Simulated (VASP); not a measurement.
Calculation: PBEsol GGA, VASP's PBE PAW potentials (set 64) (plane waves; VASP).

VASP input:

POSCAR:
```
HgTe
1
    0.0000000000     3.1176910000     3.1176910000
    3.1176910000     0.0000000000     3.1176910000
    3.1176910000     3.1176910000     0.0000000000
Hg Te
1 1
Direct
  0.0000000000   0.0000000000   0.0000000000
  0.2500000000   0.2500000000   0.2500000000
```

**INCAR**
```
# general
SYSTEM   =  HgTe
PREC     =  Accurate
ENCUT    =  400
LREAL    =  .FALSE.
LASPH    =  .TRUE.

# electronic loop
EDIFF    =  1E-6
NELM     =  100
ALGO     =  Normal
LMAXMIX  =  6

# smearing
ISMEAR   =  0
SIGMA    =  0.05

# functional
GGA      =  PS

# ions
IBRION   =  2
NSW      =  60
ISIF     =  3
EDIFFG   =  -0.01

# output
LWAVE    =  .FALSE.
LCHARG   =  .FALSE.
```

### KPOINTS
```
Automatic mesh
0
Gamma
7 7 7
0 0 0
```

POTCAR, in this order: Hg Te (PBE.64 set). Program: vasp_std.

The run wrote:

### OSZICAR
```
       N       E                     dE             d eps       ncg     rms          rms(c)
DAV:   1     0.930363349093E+02    0.93036E+02   -0.72669E+03   520   0.985E+02
DAV:   2    -0.115111585168E+01   -0.94187E+02   -0.90414E+02   565   0.250E+02
DAV:   3    -0.442127671132E+01   -0.32702E+01   -0.32596E+01   650   0.488E+01
DAV:   4    -0.444976332440E+01   -0.28487E-01   -0.28484E-01   704   0.420E+00
DAV:   5    -0.444984600388E+01   -0.82679E-04   -0.82679E-04   630   0.196E-01    0.101E+01
DAV:   6    -0.420348247080E+01    0.24636E+00   -0.59565E-01   595   0.122E+01    0.770E+00
DAV:   7    -0.418929406626E+01    0.14188E-01   -0.14327E-01   588   0.318E+00    0.250E+00
DAV:   8    -0.418676267158E+01    0.25314E-02   -0.16919E-02   525   0.184E+00    0.759E-01
DAV:   9    -0.418654114614E+01    0.22153E-03   -0.93229E-04   580   0.385E-01    0.201E-01
DAV:  10    -0.418654176620E+01   -0.62006E-06   -0.95656E-05   607   0.981E-02    0.596E-02
DAV:  11    -0.418654915613E+01   -0.73899E-05   -0.32927E-05   570   0.643E-02    0.505E-02
DAV:  12    -0.418654681225E+01    0.23439E-05   -0.63162E-06   565   0.317E-02    0.184E-02
DAV:  13    -0.418654664230E+01    0.16995E-06   -0.83357E-07   338   0.576E-03
   1 F= -.41865466E+01 E0= -.41864342E+01  d E =-.418655E+01
       N       E                     dE             d eps       ncg     rms          rms(c)
DAV:   1    -0.104511107380E+02   -0.62646E+01   -0.13832E+02   545   0.153E+02    0.361E+01
DAV:   2    -0.526902619615E+01    0.51821E+01   -0.12727E+01   525   0.553E+01    0.124E+01
DAV:   3    -0.457481655997E+01    0.69421E+00   -0.11676E+00   575   0.117E+01    0.116E+01
DAV:   4    -0.432305041298E+01    0.25177E+00   -0.40495E-01   530   0.515E+00    0.355E+00
DAV:   5    -0.431431370948E+01    0.87367E-02   -0.19912E-02   568   0.118E+00    0.141E+00
DAV:   6    -0.431396843496E+01    0.34527E-03   -0.12790E-03   568   0.299E-01    0.968E-01
DAV:   7    -0.431395995622E+01    0.84787E-05   -0.14616E-03   565   0.405E-01    0.624E-02
DAV:   8    -0.431403476905E+01   -0.74813E-04   -0.21211E-04   610   0.160E-01    0.557E-02
DAV:   9    -0.431406079219E+01   -0.26023E-04   -0.29296E-05   575   0.331E-02    0.140E-02
DAV:  10    -0.431406478675E+01   -0.39946E-05   -0.50497E-06   620   0.172E-02    0.306E-03
DAV:  11    -0.431406500900E+01   -0.22225E-06   -0.15927E-07   360   0.361E-03
   2 F= -.43140650E+01 E0= -.43139526E+01  d E =-.127518E+00
       N       E                     dE             d eps       ncg     rms          rms(c)
DAV:   1    -0.539804175182E+01   -0.10840E+01   -0.20067E+01   575   0.532E+01    0.640E+00
DAV:   2    -0.444875509823E+01    0.94929E+00   -0.27926E+00   555   0.256E+01    0.185E+00
DAV:   3    -0.437664517942E+01    0.72110E-01   -0.27340E-01   535   0.452E+00    0.172E+00
DAV:   4    -0.436686156910E+01    0.97836E-02   -0.22551E-02   565   0.126E+00    0.445E-01
DAV:   5    -0.436614700014E+01    0.71457E-03   -0.28461E-03   638   0.624E-01    0.328E-01
DAV:   6    -0.436622935603E+01   -0.82356E-04   -0.61932E-04   565   0.245E-01    0.945E-02
DAV:   7    -0.436623893968E+01   -0.95837E-05   -0.45254E-05   610   0.528E-02    0.389E-02
DAV:   8    -0.436624390605E+01   -0.49664E-05   -0.71573E-06   560   0.262E-02    0.903E-03
DAV:   9    -0.436624631744E+01   -0.24114E-05   -0.29649E-06   580   0.131E-02    0.572E-03
DAV:  10    -0.436624648244E+01   -0.16501E-06   -0.37424E-07   380   0.769E-03
   3 F= -.43662465E+01 E0= -.43661340E+01  d E =-.179700E+00
```

File OUTCAR:
```
------------------------ aborting loop because EDIFF is reached ----------------------------------------
  FORCE on cell =-STRESS in cart. coord.  units (eV):
  Direction    XX          YY          ZZ          XY          YZ          ZX
  --------------------------------------------------------------------------------------
  Total        0.0016097      0.0016097      0.0016097     -0.0000000      0.0000000     -0.0000000
  in kB        0.0373943      0.0373943      0.0373943     -0.0000000      0.0000000     -0.0000000
  external PRESSURE =       0.0373943 kB  Pullay stress =       0.0000000 kB
  volume of cell :       68.97
      direct lattice vectors                 reciprocal lattice vectors
     0.000000000  3.254922926  3.254922926    -0.153613468  0.153613468  0.153613468
     3.254922926  0.000000000  3.254922926     0.153613468 -0.153613468  0.153613468
     3.254922926  3.254922926  0.000000000     0.153613468  0.153613468 -0.153613468
 POSITION                                       TOTAL-FORCE (eV/Angst)
 -----------------------------------------------------------------------------------
      0.00000      0.00000      0.00000        -0.000000     -0.000000     -0.000000
      1.62746      1.62746      1.62746         0.000000      0.000000      0.000000
 -----------------------------------------------------------------------------------
    total drift:                                0.000000      0.000000      0.000000
  FREE ENERGIE OF THE ION-ELECTRON SYSTEM (eV)
  ---------------------------------------------------
  free  energy   TOTEN  =        -4.3662464824 eV

  energy  without entropy=       -4.3660216103  energy(sigma->0) =       -4.36613405

 reached required accuracy - stopping structural energy minimisation
```
(Selected blocks of OUTCAR.)

File CONTCAR:
```
HgTe
   1.00000000000000
     0.0000000000000000    3.2549229258091641    3.2549229258091641
     3.2549229258091641    0.0000000000000000    3.2549229258091641
     3.2549229258091641    3.2549229258091641    0.0000000000000000
  Hg              Te
     1     1
Direct
     0.0000000000000000    0.0000000000000000    0.0000000000000000
     0.2500000000000000    0.2500000000000000    0.2500000000000000
```

### OUTCAR
```
 val. band max:        2.7333975547   @ k =   0.0000   0.0000   0.0000

 cond. band min:       3.3883489297   @ k =   0.4286   0.0000   0.0000


 Fermi energy:         2.7486260550

 k-point     1 :       0.0000    0.0000    0.0000
  band No.  band energies     occupation
      1      -9.1394      2.00000
      2      -4.4912      2.00000
      3      -4.4912      2.00000
      4      -4.4912      2.00000
      5      -3.9810      2.00000
      6      -3.9810      2.00000
      7       1.8765      2.00000
      8       2.7334      1.33333
      9       2.7334      1.33333
     10       2.7334      1.33333
     11       6.9497      0.00000
     12       6.9497      0.00000
     13       6.9497      0.00000

 k-point     2 :       0.1429    0.0000    0.0000
  band No.  band energies     occupation
      1      -9.0433      2.00000
      2      -4.4650      2.00000
      3      -4.4650      2.00000
      4      -4.4536      2.00000
      5      -3.9837      2.00000
      6      -3.9837      2.00000
      7       0.6326      2.00000
      8       2.5188      2.00000
      9       2.5188      2.00000
     10       3.4021      0.00000
     11       6.8713      0.00000
     12       7.2345      0.00000
     13       7.2345      0.00000

 k-point     3 :       0.2857    0.0000    0.0000
  band No.  band energies     occupation
      1      -8.8145      2.00000
      2      -4.4115      2.00000
      3      -4.4115      2.00000
      4      -4.2729      2.00000
      5      -3.9800      2.00000
      6      -3.9800      2.00000
      7      -1.0337      2.00000
      8       2.1063      2.00000
      9       2.1063      2.00000
     10       3.5129      0.00000
     11       7.6430      0.00000
     12       7.6430      0.00000
     13       7.9070      0.00000

 k-point     4 :       0.4286    0.0000    0.0000
  band No.  band energies     occupation
      1      -8.6172      2.00000
      2      -4.3771      2.00000
      3      -4.3771      2.00000
...
```

Energy and stress use the plane-wave basis of the starting cell. Unless said otherwise, spin-orbit coupling is left out, though it shifts the bands of the heavy elements here. The printed band edges don't bound a gap: the threefold level at Γ is only partly filled (1.33333 electrons in each band), so this run gives HgTe no gap.

The structure was generated: HgTe was put into the zinc blende type (F-43m), which need not be its known phase. This run relaxes it. Symmetry was kept, so distortions that lower it aren't found.
